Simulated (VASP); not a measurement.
All values below come from PBE GGA with spin-orbit coupling, VASP's PBE PAW potentials (set 64) (plane waves; VASP).

VASP input:

File KPOINTS_OPT:
```
k-points along high-symmetry lines
5
Line-mode
Reciprocal
  0.000000   0.000000   0.000000 ! GAMMA
  0.500000  -0.000000   0.000000 ! M

  0.500000  -0.000000   0.000000 ! M
  0.333333   0.333333   0.000000 ! K

  0.333333   0.333333   0.000000 ! K
  0.000000   0.000000   0.000000 ! GAMMA

  0.000000   0.000000   0.000000 ! GAMMA
  0.000000   0.000000   0.500000 ! A

  0.000000   0.000000   0.500000 ! A
  0.500000  -0.000000   0.500000 ! L

  0.500000  -0.000000   0.500000 ! L
  0.333333   0.333333   0.500000 ! H

  0.333333   0.333333   0.500000 ! H
  0.000000   0.000000   0.500000 ! A

  0.500000  -0.000000   0.500000 ! L
  0.500000  -0.000000   0.000000 ! M

  0.333333   0.333333   0.500000 ! H
  0.333333   0.333333   0.000000 ! K
```

### KPOINTS
```
Automatic mesh
0
Gamma
5 5 3
0 0 0
```

INCAR:
```
SYSTEM  =  CdI2
PREC  =  Accurate; ENCUT  =  400; LREAL  =  .FALSE.
LASPH  =  .TRUE.
EDIFF  =  1E-6; NELM  =  100; ALGO  =  Normal
LMAXMIX  =  4
ISMEAR  =  0; SIGMA  =  0.05
GGA  =  PE; GGA_COMPAT  =  .FALSE.
MAGMOM  =  9*0; LSORBIT  =  .TRUE.
LWAVE  =  .FALSE.; LCHARG  =  .FALSE.
```

File POSCAR:
```
CdI2
1
    2.1651461869    -3.7501435076     0.0000000000
    2.1651461869     3.7501435076    -0.0000000000
    0.0000000000     0.0000000000     7.4081580072
Cd I
1 2
Direct
  1.0000000000   0.0000000000   0.0000000000
  0.3333330000   0.6666670000   0.2318990081
  0.6666670000   0.3333330000   0.7681009919
```

POTCAR, in this order: Cd I (PBE.64 set). Program: vasp_ncl.

What VASP printed:

### OSZICAR
```
       N       E                     dE             d eps       ncg     rms          rms(c)
DAV:   1     0.151328278384E+03    0.15133E+03   -0.96012E+03   816   0.104E+03
DAV:   2     0.413923550084E+01   -0.14719E+03   -0.14318E+03   972   0.258E+02
DAV:   3    -0.600714596114E+01   -0.10146E+02   -0.10114E+02   964   0.687E+01
DAV:   4    -0.620045399215E+01   -0.19331E+00   -0.19323E+00  1080   0.909E+00
DAV:   5    -0.620278082644E+01   -0.23268E-02   -0.23265E-02   980   0.114E+00    0.749E+00
DAV:   6    -0.587176013175E+01    0.33102E+00   -0.56379E-01   894   0.879E+00    0.581E+00
DAV:   7    -0.584607323773E+01    0.25687E-01   -0.17166E-01   948   0.278E+00    0.336E+00
DAV:   8    -0.584691218761E+01   -0.83895E-03   -0.19062E-02   956   0.129E+00    0.868E-01
DAV:   9    -0.584514262148E+01    0.17696E-02   -0.38820E-03   856   0.590E-01    0.296E-01
DAV:  10    -0.584514833682E+01   -0.57153E-05   -0.10787E-03   934   0.211E-01    0.144E-01
DAV:  11    -0.584518350679E+01   -0.35170E-04   -0.53639E-05  1024   0.556E-02    0.288E-02
DAV:  12    -0.584519113511E+01   -0.76283E-05   -0.61908E-06   954   0.299E-02    0.188E-02
DAV:  13    -0.584519692554E+01   -0.57904E-05   -0.62106E-06   896   0.200E-02    0.454E-03
DAV:  14    -0.584519682384E+01    0.10170E-06   -0.14742E-07   644   0.339E-03
   1 F= -.58451968E+01 E0= -.58451968E+01  d E =-.870537E-16  mag=     0.0000    -0.0000    -0.0000
       N       E                     dE             ncg
       N       E                     dE             ncg
       N       E                     dE             ncg
       N       E                     dE             ncg
```

### OUTCAR
```
------------------------ aborting loop because EDIFF is reached ----------------------------------------
  FORCE on cell =-STRESS in cart. coord.  units (eV):
  Direction    XX          YY          ZZ          XY          YZ          ZX
  --------------------------------------------------------------------------------------
  Total        0.0629078      0.0629078      0.0719993      0.0000000     -0.0000000      0.0000000
  in kB        0.8377987      0.8377989      0.9588785      0.0000000     -0.0000000      0.0000000
  external PRESSURE =       0.8781587 kB  Pullay stress =       0.0000000 kB
  volume of cell :      120.30
      direct lattice vectors                 reciprocal lattice vectors
     2.165146187 -3.750143508  0.000000000     0.230931289 -0.133328231  0.000000000
     2.165146187  3.750143508  0.000000000     0.230931289  0.133328231  0.000000000
     0.000000000  0.000000000  7.408158007     0.000000000  0.000000000  0.134986322
  FREE ENERGIE OF THE ION-ELECTRON SYSTEM (eV)
  ---------------------------------------------------
  free  energy   TOTEN  =        -5.8451968238 eV

  energy  without entropy=       -5.8451968238  energy(sigma->0) =       -5.84519682

 Ion:    1  E_soc:     -0.0547360

 Ion:    2  E_soc:     -0.2793232

 Ion:    3  E_soc:     -0.2793232
```
(Selected blocks of OUTCAR.)

### OUTCAR
```
 val. band max:        1.2891521782   @ k =   0.0000   0.0000   0.3333

 cond. band min:       3.4297648144   @ k =   0.0000   0.0000   0.0000


 Fermi energy:         1.5620418727

 k-point     1 :       0.0000    0.0000    0.0000
  band No.  band energies     occupation
      1     -10.7991      1.00000
      2     -10.7991      1.00000
      3     -10.2629      1.00000
      4     -10.2629      1.00000
      5      -6.7871      1.00000
      6      -6.7871      1.00000
      7      -6.7523      1.00000
      8      -6.7523      1.00000
      9      -6.1588      1.00000
     10      -6.1588      1.00000
     11      -6.0639      1.00000
     12      -6.0639      1.00000
     13      -6.0268      1.00000
     14      -6.0268      1.00000
     15      -2.3508      1.00000
     16      -2.3508      1.00000
     17      -0.0208      1.00000
     18      -0.0208      1.00000
     19       0.5597      1.00000
     20       0.5597      1.00000
     21       1.0627      1.00000
     22       1.0627      1.00000
     23       1.0680      1.00000
     24       1.0680      1.00000
     25       1.2435      1.00000
     26       1.2435      1.00000
     27       3.4298      0.00000
     28       3.4298      0.00000
     29       5.4958      0.00000
     30       5.4958      0.00000
     31       7.1422      0.00000
     32       7.1422      0.00000
     33       7.3842      0.00000
     34       7.3842      0.00000

 k-point     2 :       0.2000   -0.0000    0.0000
  band No.  band energies     occupation
      1     -10.6405      1.00000
      2     -10.6405      1.00000
      3     -10.2364      1.00000
      4     -10.2364      1.00000
      5      -6.7676      1.00000
      6      -6.7676      1.00000
      7      -6.7124      1.00000
      8      -6.7124      1.00000
      9      -6.1233      1.00000
     10      -6.1233      1.00000
     11      -6.0418      1.00000
     12      -6.0418      1.00000
     13      -6.0139      1.00000
     14      -6.0139      1.00000
...
```

Without a dispersion term in the relaxation, distances and binding between the weakly bound layers, chains or molecules are unreliable, and so is what depends on them.

The compound is CdI2 in the 1T layered structure. It was relaxed first, which changed the volume by +13 %.
